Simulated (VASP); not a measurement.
A convergence study with VASP on HgS (zinc blende): one setting is varied, all else stays as given below, so the limit is that of these other settings. The cell's lengths are 1 % over those of the tabulated start and one atom is moved, so it is off equilibrium.

```yaml
crystal:
  lattice:
    - [0.00000, 2.95425, 2.95425]
    - [2.95425, 0.00000, 2.95425]
    - [2.95425, 2.95425, 0.00000]
  atoms:
    - { symbol: Hg, position: [0.00000, 0.00000, 0.00000] }
    - { symbol: S, position: [0.23974, 0.26026, 0.26026] }
```

The numbers are results of PBE GGA, VASP's PBE PAW potentials (set 64) (plane waves; VASP), not measurements. The tightest run used: 1000 eV cut-off, 9×9×9 Γ-centred mesh, Gaussian smearing of 0.050 eV, potentials Hg S.

Gaps are read on the run's mesh, which can miss a band edge.

```json
[
 {"setting": "ENCUT = 150", "E (eV/atom)": "-1.2321", "pressure (GPa)": "-110.35", "gap on the mesh (eV)": "0.033", "plane waves": "221"},
 {"setting": "ENCUT = 200", "E (eV/atom)": "-2.1979", "pressure (GPa)": "-10.76", "gap on the mesh (eV)": "0.020", "plane waves": "338"},
 {"setting": "ENCUT = 250", "E (eV/atom)": "-2.2591", "pressure (GPa)": "1.95", "gap on the mesh (eV)": "0.017", "plane waves": "483"},
 {"setting": "ENCUT = 300", "E (eV/atom)": "-2.2619", "pressure (GPa)": "2.26", "gap on the mesh (eV)": "0.017", "plane waves": "620"},
 {"setting": "ENCUT = 350", "E (eV/atom)": "-2.2635", "pressure (GPa)": "2.42", "gap on the mesh (eV)": "0.017", "plane waves": "779"}
]
```

Q: These are the cheaper rows. Estimate the results at ENCUT = 1000, and how far the last row shown lies from them.

A: 
```csv
quantity,tightest run,last row shown is off by
E (eV/atom),-2.2651,0.0015
pressure (GPa),2.76,-0.34
gap on the mesh (eV),0.017,0.000
```

Left out are rungs that failed or repeat a setting and relaxations that didn't move; long series are thinned to 24 rows.

The compound is HgS in the zinc blende structure, metacinnabar; cinnabar is the stable form. The cell was not relaxed at this level, it is distorted from the ideal structure.
